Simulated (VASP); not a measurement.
Level of theory: AM05 GGA, VASP's PBE PAW potentials (set 64) (plane waves; VASP).

VASP input:

### INCAR
```
SYSTEM = ZnF2
PREC = Accurate; ENCUT = 520; LREAL = .FALSE.
LASPH = .TRUE.; ICHARG = 11
EDIFF = 1E-7; NELM = 100; ALGO = Normal
LMAXMIX = 4
ISMEAR = 0; SIGMA = 0.05
GGA = AM
LWAVE = .FALSE.; LCHARG = .FALSE.; LORBIT = 11
```

KPOINTS:
```
k-points along high-symmetry lines
10
Line-mode
Reciprocal
  0.000000   0.000000   0.000000 ! GAMMA
  0.000000   0.500000   0.000000 ! X

  0.000000   0.500000   0.000000 ! X
  0.500000   0.500000   0.000000 ! M

  0.500000   0.500000   0.000000 ! M
  0.000000   0.000000   0.000000 ! GAMMA

  0.000000   0.000000   0.000000 ! GAMMA
  0.000000   0.000000   0.500000 ! Z

  0.000000   0.000000   0.500000 ! Z
  0.000000   0.500000   0.500000 ! R

  0.000000   0.500000   0.500000 ! R
  0.500000   0.500000   0.500000 ! A

  0.500000   0.500000   0.500000 ! A
  0.000000   0.000000   0.500000 ! Z

  0.000000   0.500000   0.000000 ! X
  0.000000   0.500000   0.500000 ! R

  0.500000   0.500000   0.000000 ! M
  0.500000   0.500000   0.500000 ! A
```

File POSCAR:
```
ZnF2
1
    4.7423846133    -0.0000000000     0.0000000000
   -0.0000000000     4.7423846133     0.0000000000
    0.0000000000     0.0000000000     3.1457541904
Zn F
2 4
Direct
  1.0000000000   1.0000000000   0.0000000000
  0.5000000000   0.5000000000   0.5000000000
  0.3039817094   0.3039817094   0.0000000000
  0.8039817094   0.1960182906   0.5000000000
  0.1960182906   0.8039817094   0.5000000000
  0.6960182906   0.6960182906   1.0000000000
```

POTCAR, in this order: Zn F (PBE.64 set). Program: vasp_std. Read from the step before: CHGCAR.

Output

OSZICAR:
```
       N       E                     dE             d eps       ncg     rms          rms(c)
DAV:   1     0.588040401776E+03    0.58804E+03   -0.27644E+04  5628   0.230E+03
DAV:   2     0.413991103677E+02   -0.54664E+03   -0.52576E+03  6268   0.543E+02
DAV:   3    -0.221738566631E+02   -0.63573E+02   -0.62893E+02  6532   0.188E+02
DAV:   4    -0.235722164122E+02   -0.13984E+01   -0.13972E+01  6133   0.312E+01
DAV:   5    -0.235851753364E+02   -0.12959E-01   -0.12957E-01  6588   0.277E+00
DAV:   6    -0.235853795193E+02   -0.20418E-03   -0.20418E-03  6210   0.308E-01
DAV:   7    -0.235853840717E+02   -0.45524E-05   -0.45523E-05  6610   0.398E-02
DAV:   8    -0.235853841921E+02   -0.12035E-06   -0.12036E-06  5905   0.584E-03
DAV:   9    -0.235853841956E+02   -0.35334E-08   -0.35651E-08  4582   0.934E-04
   1 F= -.23585384E+02 E0= -.23585384E+02  d E =-.352626E-12
```

File OUTCAR:
```
 val. band max:       -1.4106175974   @ k =   0.0000   0.0000   0.0000

 cond. band min:       2.0823154348   @ k =   0.0000   0.0000   0.0000



 k-point     1 :       0.0000    0.0000    0.0000
  band No.  band energies     occupation
      1     -22.9256      2.00000
      2     -22.1615      2.00000
      3     -22.1615      2.00000
      4     -22.1349      2.00000
      5      -7.5023      2.00000
      6      -6.6468      2.00000
      7      -5.8944      2.00000
      8      -5.8944      2.00000
      9      -5.7792      2.00000
     10      -4.6499      2.00000
     11      -4.6499      2.00000
     12      -4.5102      2.00000
     13      -4.4561      2.00000
     14      -4.3887      2.00000
     15      -4.3446      2.00000
     16      -4.3446      2.00000
     17      -4.2845      2.00000
     18      -3.8997      2.00000
     19      -3.3565      2.00000
     20      -2.9697      2.00000
     21      -2.8172      2.00000
     22      -2.8172      2.00000
     23      -2.4584      2.00000
     24      -1.6950      2.00000
     25      -1.6950      2.00000
     26      -1.4106      2.00000
     27       2.0823      0.00000
     28       7.7930      0.00000
     29       8.2244      0.00000
     30       8.2244      0.00000
     31      12.1358      0.00000

 k-point     2 :       0.0000    0.0556    0.0000
  band No.  band energies     occupation
      1     -22.9208      2.00000
      2     -22.1813      2.00000
      3     -22.1604      2.00000
      4     -22.1214      2.00000
      5      -7.4874      2.00000
      6      -6.6419      2.00000
      7      -5.8938      2.00000
      8      -5.8932      2.00000
      9      -5.7708      2.00000
     10      -4.7086      2.00000
     11      -4.7065      2.00000
     12      -4.5406      2.00000
     13      -4.4317      2.00000
     14      -4.3757      2.00000
     15      -4.3528      2.00000
     16      -4.3056      2.00000
     17      -4.2445      2.00000
     18      -3.8860      2.00000
...
```

The density is held fixed in this step, so its total energy and stress have no physical meaning.

The compound is ZnF2 in the rutile structure. It was relaxed first.
